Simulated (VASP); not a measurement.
```xyz
1
Lattice="-1.9230 1.9230 1.9230 1.9230 -1.9230 1.9230 1.9230 1.9230 -1.9230" Properties=species:S:1:pos:R:3 pbc="T T T"
Ba     1.9230     1.9230     1.9230
```

Method: PBEsol GGA, VASP's PBE PAW potentials (set 64) (plane waves; VASP). Numerical set-up: 500 eV cut-off, 13×13×13 Γ-centred mesh, first-order Methfessel-Paxton smearing of 0.10 eV, potentials Ba_sv.

Energy and stress use the plane-wave basis of the starting cell, which is already compressed, to about 20 GPa.

The ions, cell shape and volume at an external pressure of 30.0 GPa are relaxed. What does this cell relax into?

```xyz
1
Lattice="-1.8414 1.8414 1.8414 1.8414 -1.8414 1.8414 1.8414 1.8414 -1.8414" Properties=species:S:1:pos:R:3 pbc="T T T"
Ba     1.8414     1.8414     1.8414
```
Space group Im-3m (229), at a tolerance of 0.03 Å.

How do energy and volume change from the first to the last step?

The energy (σ→0) changes by +530.8 meV/atom and the volume by -12.2 %, in 4 ionic steps.

The compound is Ba in the bcc structure. This run relaxes it under an external pressure of 30 GPa, where bcc is a hypothetical phase: real barium leaves the bcc structure at a much lower pressure. Symmetry was kept, so distortions that lower it aren't found.
